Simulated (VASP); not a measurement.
Calculation: r2SCAN+rVV10, VASP's PBE PAW potentials (set 64) (plane waves; VASP).

VASP ran on this input.

File KPOINTS:
```
K-points
0
G
9 9 9
0 0 0
```

**INCAR**
```
# general
SYSTEM   = ZrN
PREC     = Accurate
ENCUT    = 520
LREAL    = .FALSE.
LASPH    = .TRUE.

# electronic loop
EDIFF    = 1E-6
NELM     = 100
ALGO     = Normal
LMAXMIX  = 4
LMIXTAU  = .TRUE.

# smearing
ISMEAR   = 0
SIGMA    = 0.05

# functional
METAGGA  = R2SCAN
LUSE_VDW = .TRUE.
BPARAM   = 11.95
CPARAM   = 0.0093

# ions
IBRION   = 2
NSW      = 60
ISIF     = 3
EDIFFG   = -0.01

# output
LWAVE    = .FALSE.
LCHARG   = .FALSE.
```

POSCAR:
```
ZrN
1
    0.0000000000     2.3000000000     2.3000000000
    2.3000000000     0.0000000000     2.3000000000
    2.3000000000     2.3000000000     0.0000000000
N Zr
1 1
Direct
  0.0000000000   0.0000000000   0.0000000000
  0.5000000000   0.5000000000   0.5000000000
```

POTCAR, in this order: N Zr_sv (PBE.64 set). Program: vasp_std.

Problem. What does the run give for the energy per atom (σ→0), volume per atom, band gap (on the k-mesh)?

Solution. 
| Property | Value |
|---|---|
| energy per atom (σ→0) | -17.787 eV/atom |
| band gap (on the k-mesh) | none (metal, semimetal or under 0.01 eV) |
| volume per atom | 12.01 Å³/atom |

**OSZICAR**
```
...
DAV:   5    -0.355754713812E+02   -0.67984E-03   -0.11601E-03  1156   0.226E-01    0.122E-01
DAV:   6    -0.355756867090E+02   -0.21533E-03   -0.52217E-04  1076   0.253E-01    0.457E-02
DAV:   7    -0.355757699901E+02   -0.83281E-04   -0.60915E-04  1224   0.199E-01    0.255E-02
DAV:   8    -0.355757607709E+02    0.92192E-05   -0.75425E-06   992   0.309E-02    0.185E-02
DAV:   9    -0.355757577779E+02    0.29930E-05   -0.13693E-05   996   0.315E-02    0.283E-03
DAV:  10    -0.355757552142E+02    0.25637E-05   -0.14373E-06   548   0.117E-02    0.307E-03
DAV:  11    -0.355757557509E+02   -0.53663E-06   -0.29678E-07   432   0.590E-03
   3 F= -.35575756E+02 E0= -.35574493E+02  d E =-.335405E-02
```

The structure comes from a measured ZrN entry (Fm-3m) of the Crystallography Open Database, whose conditions weren't checked. This run relaxes it. Symmetry was kept, so distortions that lower it aren't found. The electron count is odd and the run is not spin-polarised, which forces a metal.
